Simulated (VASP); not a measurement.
Level of theory: PBE GGA, VASP's PBE PAW potentials (set 64) (plane waves; VASP).

VASP ran on this input.

POSCAR:
```
Ge(100) with 1 F and Cl
1
    8.1458700000     0.0000000000     0.0000000000
    0.0000000000     8.1458700000     0.0000000000
    0.0000000000     0.0000000000    28.0804000000
Ge H F Cl
32 8 1 3
Direct
  0.0000000000   0.9999802275   0.3014019413
  0.2500087167   0.9999918170   0.3516291775
  0.2500007324   0.2487176498   0.4034811892
  0.0000000000   0.2505929447   0.4551756577
  0.0000000000   0.0000821669   0.5079499253
  0.2501820379   0.9996742863   0.5618705821
  0.2512069018   0.2571585332   0.6124865722
  0.0000000000   0.3429651779   0.6571993050
  0.0000000000   0.4999911523   0.3015402659
  0.2499773461   0.4999791932   0.3519574493
  0.2500363191   0.7512463992   0.4034848626
  0.0000000000   0.7494535656   0.4551785391
  0.0000000000   0.4999361699   0.5063761191
  0.2499943603   0.4998689966   0.5573099155
  0.2500551828   0.7421675791   0.6124796646
  0.0000000000   0.6609623722   0.6586038240
  0.5000000000   0.9999873621   0.3013971489
  0.7499912833   0.9999918170   0.3516291775
  0.7499992676   0.2487176498   0.4034811892
  0.5000000000   0.2505056528   0.4551802880
  0.5000000000   0.9998797441   0.5079324466
  0.7498179621   0.9996742863   0.5618705821
  0.7487930982   0.2571585332   0.6124865722
  0.5000000000   0.3411028571   0.6586127047
  0.5000000000   0.5000016507   0.3015445626
  0.7500226539   0.4999791932   0.3519574493
  0.7499636809   0.7512463992   0.4034848626
  0.5000000000   0.7493826267   0.4552046729
  0.5000000000   0.4997839031   0.5064257879
  0.7500056397   0.4998689966   0.5573099155
  0.7499448172   0.7421675791   0.6124796646
  0.5000000000   0.6594500607   0.6585913071
  0.0000000000   0.1501152905   0.2676623614
  0.0000000000   0.8498646397   0.2676533349
  0.0000000000   0.6502226371   0.2677286961
  0.0000000000   0.3497808935   0.2677294921
  0.5000000000   0.1501239650   0.2676587254
  0.5000000000   0.8498678426   0.2676529034
  0.5000000000   0.6502220185   0.2677287377
  0.5000000000   0.3497849201   0.2677309902
  0.0000000000   0.2646156250   0.7169751217
  0.0000000000   0.7531348183   0.7310335599
  0.5000000000   0.2477900800   0.7309071986
  0.5000000000   0.7521457268   0.7309135565
```

**INCAR**
```
SYSTEM = Ge(100) with 1 F and Cl
PREC = Normal
ENCUT = 450
EDIFF = 1E-5
NELM = 100
ALGO = Normal
LREAL = Auto
LASPH = .TRUE.
ISMEAR = 0
SIGMA = 0.05
GGA = PE
LMAXMIX = 4
LWAVE = .TRUE.
LCHARG = .FALSE.
NELMIN = 4
LDIPOL = .TRUE.
IDIPOL = 3
DIPOL = 0.5 0.5 0.5
SYMPREC = 1E-4
IBRION = 2
ISIF = 2
NSW = 120
EDIFFG = -0.03
```

**KPOINTS**
```
Automatic mesh
0
Gamma
4 4 1
0 0 0
```

POTCAR, in this order: Ge H F Cl (PBE.64 set). Program: vasp_std.

Output of the run:

**OSZICAR**
```
...
       N       E                     dE             d eps       ncg     rms          rms(c)
DAV:   1    -0.181061598673E+03   -0.55892E-03   -0.45122E-02  1892   0.608E-01    0.804E-02
DAV:   2    -0.181061803083E+03   -0.20441E-03   -0.24685E-03  2260   0.128E-01    0.353E-02
DAV:   3    -0.181061800330E+03    0.27534E-05   -0.85693E-05  2332   0.265E-02    0.248E-02
DAV:   4    -0.181061797735E+03    0.25953E-05   -0.20946E-05  1441   0.144E-02
  48 F= -.18106180E+03 E0= -.18106180E+03  d E =-.763983E-03
       N       E                     dE             d eps       ncg     rms          rms(c)
DAV:   1    -0.181061841846E+03   -0.41516E-04   -0.11402E-02  1896   0.306E-01    0.413E-02
DAV:   2    -0.181061891387E+03   -0.49542E-04   -0.60447E-04  2284   0.634E-02    0.170E-02
DAV:   3    -0.181061891364E+03    0.23623E-07   -0.20996E-05  1473   0.137E-02    0.113E-02
DAV:   4    -0.181061891113E+03    0.25046E-06   -0.64921E-06  1169   0.838E-03
  49 F= -.18106189E+03 E0= -.18106189E+03  d E =-.857361E-03
       N       E                     dE             d eps       ncg     rms          rms(c)
DAV:   1    -0.181062193724E+03   -0.30236E-03   -0.88188E-02  1890   0.847E-01    0.883E-02
DAV:   2    -0.181062629388E+03   -0.43566E-03   -0.48199E-03  2196   0.173E-01    0.398E-02
DAV:   3    -0.181062621042E+03    0.83457E-05   -0.97772E-05  2436   0.302E-02    0.294E-02
DAV:   4    -0.181062619931E+03    0.11110E-05   -0.29487E-05  1657   0.197E-02
  50 F= -.18106262E+03 E0= -.18106262E+03  d E =-.728818E-03
       N       E                     dE             d eps       ncg     rms          rms(c)
DAV:   1    -0.181062655710E+03   -0.34668E-04   -0.16074E-02  1896   0.361E-01    0.421E-02
DAV:   2    -0.181062730938E+03   -0.75227E-04   -0.85264E-04  2212   0.733E-02    0.165E-02
DAV:   3    -0.181062729470E+03    0.14678E-05   -0.17557E-05  1569   0.137E-02    0.105E-02
DAV:   4    -0.181062729598E+03   -0.12815E-06   -0.76788E-06  1143   0.106E-02
  51 F= -.18106273E+03 E0= -.18106273E+03  d E =-.838485E-03
       N       E                     dE             d eps       ncg     rms          rms(c)
DAV:   1    -0.181063073775E+03   -0.34431E-03   -0.21834E-02  1892   0.404E-01    0.663E-02
DAV:   2    -0.181063191777E+03   -0.11800E-03   -0.14101E-03  2316   0.931E-02    0.247E-02
DAV:   3    -0.181063188704E+03    0.30729E-05   -0.38250E-05  2020   0.185E-02    0.178E-02
DAV:   4    -0.181063188417E+03    0.28760E-06   -0.22752E-05  1564   0.151E-02
  52 F= -.18106319E+03 E0= -.18106319E+03  d E =-.458819E-03
       N       E                     dE             d eps       ncg     rms          rms(c)
DAV:   1    -0.181063199619E+03   -0.10915E-04   -0.11430E-03  1914   0.927E-02    0.179E-02
DAV:   2    -0.181063206189E+03   -0.65696E-05   -0.81439E-05  2244   0.231E-02    0.683E-03
DAV:   3    -0.181063206168E+03    0.21254E-07   -0.25630E-06  1140   0.560E-03    0.409E-03
DAV:   4    -0.181063206497E+03   -0.32974E-06   -0.22880E-06  1011   0.484E-03
  53 F= -.18106321E+03 E0= -.18106321E+03  d E =-.476899E-03
       N       E                     dE             d eps       ncg     rms          rms(c)
DAV:   1    -0.181063547209E+03   -0.34104E-03   -0.15084E-02  1896   0.343E-01    0.368E-02
DAV:   2    -0.181063615020E+03   -0.67811E-04   -0.82271E-04  2300   0.693E-02    0.166E-02
DAV:   3    -0.181063613664E+03    0.13556E-05   -0.20172E-05  1580   0.133E-02    0.115E-02
DAV:   4    -0.181063613169E+03    0.49477E-06   -0.99243E-06  1220   0.103E-02
  54 F= -.18106361E+03 E0= -.18106361E+03  d E =-.406672E-03
       N       E                     dE             d eps       ncg     rms          rms(c)
DAV:   1    -0.181063512151E+03    0.10151E-03   -0.37703E-02  1894   0.543E-01    0.586E-02
DAV:   2    -0.181063680688E+03   -0.16854E-03   -0.20628E-03  2308   0.110E-01    0.257E-02
DAV:   3    -0.181063677878E+03    0.28101E-05   -0.54575E-05  2260   0.211E-02    0.182E-02
DAV:   4    -0.181063676344E+03    0.15340E-05   -0.16737E-05  1380   0.135E-02
  55 F= -.18106368E+03 E0= -.18106368E+03  d E =-.469847E-03
       N       E                     dE             d eps       ncg     rms          rms(c)
DAV:   1    -0.181063723071E+03   -0.45193E-04   -0.64935E-03  1897   0.225E-01    0.225E-02
DAV:   2    -0.181063752455E+03   -0.29384E-04   -0.35301E-04  2316   0.456E-02    0.117E-02
DAV:   3    -0.181063751534E+03    0.92100E-06   -0.79824E-06  1267   0.849E-03    0.832E-03
DAV:   4    -0.181063751156E+03    0.37780E-06   -0.58931E-06  1016   0.733E-03
  56 F= -.18106375E+03 E0= -.18106375E+03  d E =-.544659E-03
       N       E                     dE             d eps       ncg     rms          rms(c)
DAV:   1    -0.181063957044E+03   -0.20551E-03   -0.14216E-02  1896   0.328E-01    0.521E-02
DAV:   2    -0.181064039472E+03   -0.82428E-04   -0.94018E-04  2284   0.768E-02    0.202E-02
DAV:   3    -0.181064037612E+03    0.18605E-05   -0.24467E-05  1580   0.145E-02    0.134E-02
DAV:   4    -0.181064036224E+03    0.13880E-05   -0.10567E-05  1196   0.941E-03
  57 F= -.18106404E+03 E0= -.18106404E+03  d E =-.285067E-03
       N       E                     dE             d eps       ncg     rms          rms(c)
DAV:   1    -0.181064037828E+03   -0.21624E-06   -0.50794E-05  1833   0.194E-02    0.248E-03
DAV:   2    -0.181064038072E+03   -0.24388E-06   -0.31633E-06  1035   0.532E-03    0.262E-03
DAV:   3    -0.181064038105E+03   -0.33308E-07   -0.45093E-07  1011   0.212E-03    0.245E-03
DAV:   4    -0.181064038179E+03   -0.74402E-07   -0.14480E-07   981   0.129E-03
  58 F= -.18106404E+03 E0= -.18106404E+03  d E =-.287023E-03
       N       E                     dE             d eps       ncg     rms          rms(c)
DAV:   1    -0.181064131689E+03   -0.93584E-04   -0.47654E-03  1917   0.172E-01    0.402E-02
DAV:   2    -0.181064162404E+03   -0.30715E-04   -0.36931E-04  2292   0.446E-02    0.118E-02
DAV:   3    -0.181064161538E+03    0.86640E-06   -0.10145E-05  1228   0.899E-03    0.798E-03
DAV:   4    -0.181064160859E+03    0.67883E-06   -0.46343E-06  1075   0.582E-03
  59 F= -.18106416E+03 E0= -.18106416E+03  d E =-.122680E-03
       N       E                     dE             d eps       ncg     rms          rms(c)
DAV:   1    -0.181064161880E+03   -0.34223E-06   -0.30947E-05  1650   0.145E-02    0.395E-03
DAV:   2    -0.181064162031E+03   -0.15057E-06   -0.28447E-06  1016   0.436E-03    0.247E-03
DAV:   3    -0.181064162116E+03   -0.85231E-07   -0.73992E-07  1008   0.244E-03    0.879E-04
DAV:   4    -0.181064162181E+03   -0.64945E-07   -0.28953E-07  1008   0.148E-03
  60 F= -.18106416E+03 E0= -.18106416E+03  d E =-.124001E-03
       N       E                     dE             d eps       ncg     rms          rms(c)
DAV:   1    -0.181064208949E+03   -0.46833E-04   -0.45255E-03  1915   0.180E-01    0.239E-02
DAV:   2    -0.181064239016E+03   -0.30067E-04   -0.34589E-04  2324   0.435E-02    0.102E-02
DAV:   3    -0.181064238480E+03    0.53598E-06   -0.69419E-06  1260   0.765E-03    0.713E-03
DAV:   4    -0.181064238238E+03    0.24199E-06   -0.43281E-06  1124   0.606E-03
  61 F= -.18106424E+03 E0= -.18106424E+03  d E =-.760574E-04
       N       E                     dE             d eps       ncg     rms          rms(c)
DAV:   1    -0.181064243188E+03   -0.47080E-05   -0.19446E-04  1942   0.373E-02    0.451E-03
DAV:   2    -0.181064244305E+03   -0.11165E-05   -0.12423E-05  1050   0.901E-03    0.222E-03
DAV:   3    -0.181064244403E+03   -0.98079E-07   -0.12987E-06  1008   0.342E-03    0.170E-03
DAV:   4    -0.181064244431E+03   -0.27920E-07   -0.33360E-07   981   0.176E-03
  62 F= -.18106424E+03 E0= -.18106424E+03  d E =-.822499E-04
```

**OUTCAR**
```
------------------------ aborting loop because EDIFF is reached ----------------------------------------
  FORCE on cell =-STRESS in cart. coord.  units (eV):
  Direction    XX          YY          ZZ          XY          YZ          ZX
  --------------------------------------------------------------------------------------
  Total        3.4709684      7.5304936     -0.1489685      0.0000000      0.0417718      0.0000000
  in kB        2.9845785      6.4752388     -0.1280934      0.0000000      0.0359183      0.0000000
  external PRESSURE =       3.1105746 kB  Pullay stress =       0.0000000 kB
  volume of cell :     1863.28
      direct lattice vectors                 reciprocal lattice vectors
     8.145870000  0.000000000  0.000000000     0.122761596  0.000000000  0.000000000
     0.000000000  8.145870000  0.000000000     0.000000000  0.122761596  0.000000000
     0.000000000  0.000000000 28.080400000     0.000000000  0.000000000  0.035612028
 POSITION                                       TOTAL-FORCE (eV/Angst)
 -----------------------------------------------------------------------------------
      0.00000      0.00031      8.45020        -0.000000     -0.019705      0.017659
      2.03705      8.14377      9.85924        -0.007725     -0.003985     -0.001881
      2.03883      1.99090     11.35281        -0.005218      0.009207     -0.009169
      0.00000      1.99278     12.79097        -0.000000     -0.008978     -0.004733
      0.00000      0.00227     14.32331        -0.000000     -0.001536      0.014841
      2.03768      8.14496     15.79791         0.001998      0.002214      0.001623
      2.04530      2.11988     17.14493        -0.001812      0.004679      0.000472
      0.00000      2.80064     18.39602        -0.000000     -0.006154      0.002232
      0.00000      4.07263      8.57106        -0.000000     -0.005548      0.005287
      2.03602      4.06913      9.97618        -0.001160      0.000455      0.003025
      2.03704      6.14860     11.35454        -0.000353     -0.004613     -0.002836
      0.00000      6.15006     12.79522        -0.000000     -0.005879     -0.000787
      0.00000      4.06908     14.15210        -0.000000      0.004681     -0.002437
      2.03241      4.07238     15.57311        -0.002227     -0.006486      0.004547
      2.03300      6.02182     17.14469        -0.001135     -0.000821      0.001367
      0.00000      5.36889     18.43436        -0.000000      0.018965     -0.006249
      4.07294      8.14561      8.45029        -0.000000      0.016306     -0.001413
      6.10882      8.14377      9.85924         0.007725     -0.003985     -0.001881
      6.10704      1.99090     11.35281         0.005218      0.009207     -0.009169
      4.07294      1.99715     12.79605        -0.000000      0.006821      0.002183
      4.07294      8.14404     14.31884        -0.000000     -0.009726      0.008851
      6.10819      8.14496     15.79791        -0.001998      0.002214      0.001623
      6.10057      2.11988     17.14493         0.001812      0.004679      0.000472
      4.07294      2.79708     18.42393        -0.000000      0.003733     -0.011597
      4.07294      4.07318      8.57245        -0.000000     -0.003366     -0.009944
      6.10985      4.06913      9.97618         0.001160      0.000455      0.003025
      6.10883      6.14860     11.35454         0.000353     -0.004613     -0.002836
      4.07294      6.14665     12.79616        -0.000000      0.009881     -0.001471
      4.07294      4.07246     14.16333        -0.000000     -0.002381     -0.007464
      6.11346      4.07238     15.57311         0.002227     -0.006486      0.004547
      6.11287      6.02182     17.14469         0.001135     -0.000821      0.001367
      4.07294      5.36156     18.41935        -0.000000     -0.003553      0.005250
      0.00000      1.22735      7.49936        -0.000000      0.003192     -0.003071
      0.00000      6.91921      7.49874        -0.000000      0.004367     -0.002543
      0.00000      5.30160      7.62482        -0.000000      0.001800      0.002866
      0.00000      2.84856      7.61844        -0.000000     -0.000565      0.000859
      4.07294      1.22596      7.49792        -0.000000      0.002427      0.000933
      4.07294      6.91934      7.49824        -0.000000      0.000264     -0.003178
      4.07294      5.30059      7.62328        -0.000000     -0.004789      0.008314
      4.07294      2.84693      7.62169        -0.000000      0.006587      0.005466
      0.00000      2.14629     20.06091        -0.000000     -0.002295      0.001413
      0.00000      6.14050     20.47311        -0.000000     -0.001355     -0.009201
      4.07294      2.05595     20.47301        -0.000000     -0.006393      0.002807
      4.07294      6.10884     20.46856        -0.000000      0.001896     -0.009174
 -----------------------------------------------------------------------------------
    total drift:                                0.000000     -0.046551      0.291451
  FREE ENERGIE OF THE ION-ELECTRON SYSTEM (eV)
  ---------------------------------------------------
  free  energy   TOTEN  =      -181.0642444307 eV

  energy  without entropy=     -181.0642444307  energy(sigma->0) =     -181.06424443

 reached required accuracy - stopping structural energy minimisation
```
(Selected blocks of OUTCAR.)

CONTCAR:
```
Ge(100) with 1 F and Cl
   1.00000000000000
     8.1458700000000004    0.0000000000000000    0.0000000000000000
     0.0000000000000000    8.1458700000000004    0.0000000000000000
     0.0000000000000000    0.0000000000000000   28.0804000000000009
  Ge              H               F               Cl
    32     8     1     3
Direct
     0.0000000000000000    0.0000383414236153    0.3009285850621930
     0.2500720613516790    0.9997427791749894    0.3511076816240397
     0.2502898182417675    0.2444054691844876    0.4042966362191595
     0.0000000000000000    0.2446366883777818    0.4555124290395903
     0.0000000000000000    0.0002787049555923    0.5100821786872811
     0.2501491334253070    0.9998888373858411    0.5625957837563025
     0.2510842137410303    0.2602397616919918    0.6105656981694166
     0.0000000000000000    0.3438115969101662    0.6551196753063279
     0.0000000000000000    0.4999623026119855    0.3052329274710304
     0.2499450186442397    0.4995323885066568    0.3552720585956210
     0.2500708613487045    0.7548114187493219    0.4043582829491156
     0.0000000000000000    0.7549912210537022    0.4556636072427430
     0.0000000000000000    0.4995265679185497    0.5039848799244939
     0.2495021438599220    0.4999323960629301    0.5545899747849362
     0.2495742342350933    0.7392486785250906    0.6105570782496217
     0.0000000000000000    0.6590932776361850    0.6564848289683025
     0.5000000000000000    0.9999679081322584    0.3009320458477308
     0.7499279386483207    0.9997427791749894    0.3511076816240397
     0.7497101817582326    0.2444054691844876    0.4042966362191595
     0.5000000000000000    0.2451734426275133    0.4556934063631120
     0.5000000000000000    0.9997748231349687    0.5099230222642117
     0.7498508665746930    0.9998888373858411    0.5625957837563025
     0.7489157862589692    0.2602397616919918    0.6105656981694166
     0.5000000000000000    0.3433742487055397    0.6561134294963809
     0.5000000000000000    0.5000305491174799    0.3052823341435507
     0.7500549813557599    0.4995323885066568    0.3552720585956210
     0.7499291386512957    0.7548114187493219    0.4043582829491156
     0.5000000000000000    0.7545721472395120    0.4556973058646755
     0.5000000000000000    0.4999416669392285    0.5043850590133273
     0.7504978561400779    0.4999323960629301    0.5545899747849362
     0.7504257657649062    0.7392486785250906    0.6105570782496217
     0.5000000000000000    0.6581931807869117    0.6559504388032042
     0.0000000000000000    0.1506718608386385    0.2670675206452052
     0.0000000000000000    0.8494137974089556    0.2670453084199385
     0.0000000000000000    0.6508324332174733    0.2715352783346850
     0.0000000000000000    0.3496936005047235    0.2713081184754695
     0.5000000000000000    0.1505005288688472    0.2670161779008189
     0.5000000000000000    0.8494286751975781    0.2670274990698280
     0.5000000000000000    0.6507094225040772    0.2714802964972184
     0.5000000000000000    0.3494939459804977    0.2714240078135383
     0.0000000000000000    0.2634820711830145    0.7144097523116966
     0.0000000000000000    0.7538169818655660    0.7290889956358562
     0.5000000000000000    0.2523910952476600    0.7290855439032398
     0.5000000000000000    0.7499304612493464    0.7289269587979180
```

OUTCAR:
```
 val. band max:       -1.6694075170   @ k =   0.0000   0.2500   0.0000

 cond. band min:      -0.8984254759   @ k =   0.0000   0.0000   0.0000


 Fermi energy:        -1.3675590457

 k-point     1 :       0.0000    0.0000    0.0000
  band No.  band energies     occupation
      1     -24.6565      2.00000
      2     -16.7119      2.00000
      3     -16.6405      2.00000
      4     -16.5739      2.00000
      5     -13.4699      2.00000
      6     -12.9984      2.00000
      7     -12.1999      2.00000
      8     -11.8941      2.00000
      9     -11.8000      2.00000
     10     -11.7776      2.00000
     11     -11.7721      2.00000
     12     -11.7456      2.00000
     13     -11.7106      2.00000
     14     -11.2923      2.00000
     15     -11.0845      2.00000
     16     -11.0602      2.00000
     17     -10.7311      2.00000
     18     -10.2573      2.00000
     19      -9.9262      2.00000
     20      -9.9197      2.00000
     21      -9.9112      2.00000
     22      -9.9051      2.00000
     23      -9.8847      2.00000
     24      -9.7999      2.00000
     25      -9.7229      2.00000
     26      -9.1226      2.00000
     27      -8.5289      2.00000
     28      -8.4135      2.00000
     29      -8.3340      2.00000
     30      -8.2368      2.00000
     31      -8.2249      2.00000
     32      -8.0124      2.00000
     33      -7.9437      2.00000
     34      -7.7087      2.00000
     35      -6.9902      2.00000
     36      -6.8431      2.00000
     37      -6.6073      2.00000
     38      -6.2313      2.00000
     39      -5.8805      2.00000
     40      -5.6999      2.00000
     41      -5.6624      2.00000
     42      -5.5495      2.00000
     43      -5.3674      2.00000
     44      -4.9718      2.00000
     45      -4.9450      2.00000
     46      -4.8360      2.00000
     47      -4.7695      2.00000
     48      -4.7431      2.00000
     49      -4.6257      2.00000
     50      -4.5443      2.00000
     51      -4.5115      2.00000
...
```

The cell was held fixed (ISIF = 2) and only the atoms relaxed, so the stress left at the end isn't relaxed away.

The cell is a thin slab with vacuum, built from Ge (diamond).
